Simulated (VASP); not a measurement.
VASP runs on LiBr (rock salt) share one base input (PBE GGA, plane waves, VASP's PBE PAW potentials (set 64)) and change the settings named in each case.

POSCAR:
```
LiBr
1.0
  0.0000000000   2.8050000000   2.8050000000
  2.8050000000   0.0000000000   2.8050000000
  2.8050000000   2.8050000000   0.0000000000
Li Br
1 1
Direct
  0.0000000000   0.0000000000   0.0000000000
  0.5000000000   0.5000000000   0.5000000000
```

INCAR:
```
GGA  =  PE   ! PBE
LWAVE  =  F
ENCUT  =  520   ! plane-wave cut-off (eV)
LREAL  =  F   ! projection in real space or not
NELM  =  100   ! most electronic steps
PREC  =  Accurate
LASPH  =  T
EDIFF  =  1E-6
LCHARG  =  F
ALGO  =  Normal   ! blocked Davidson
ISIF  =  2   ! forces and stress, cell fixed
ISMEAR  =  0   ! Gaussian
SYSTEM  =  LiBr
SIGMA  =  0.05
LMAXMIX  =  4
```

### KPOINTS
```
Automatic mesh
0
Gamma
7 7 7
0 0 0
```

POTCAR, in this order: Li_sv Br (PBE.64 set). Program: vasp_std.

| change | E(σ→0) (eV/atom) | pressure (GPa) | −TS (eV) |
|---|---|---|---|
| base run | -3.3176 | -1.25 | 0.0000 |
| SIGMA = 0.5 | -3.3176 | -1.25 | 0.0000 |
| ISMEAR = 2, SIGMA = 0.5 | ___ | ___ | ___ |
| ISMEAR = -1, SIGMA = 0.1 | -3.3176 | -1.25 | 0.0000 |
| ISMEAR = 2, SIGMA = 0.3 | -3.3171 | -1.27 | 0.0046 |
| SIGMA = 0.01 | -3.3176 | -1.25 | 0.0000 |
| ISMEAR = 1, SIGMA = 0.1 | -3.3175 | -1.25 | 0.0008 |
| ISMEAR = -5, SIGMA removed | -3.3176 | -1.25 | 0.0000 |
| ISMEAR = -4, SIGMA removed | -3.3176 | -1.25 | 0.0000 |

### Question
Complete the blanks.

### Answer

- ISMEAR = 2, SIGMA = 0.5, E(σ→0) (eV/atom): -3.3165
- ISMEAR = 2, SIGMA = 0.5, pressure (GPa): -1.35
- ISMEAR = 2, SIGMA = 0.5, −TS (eV): 0.0235

The compound is LiBr in the rock salt structure. The cell was not relaxed at this level.
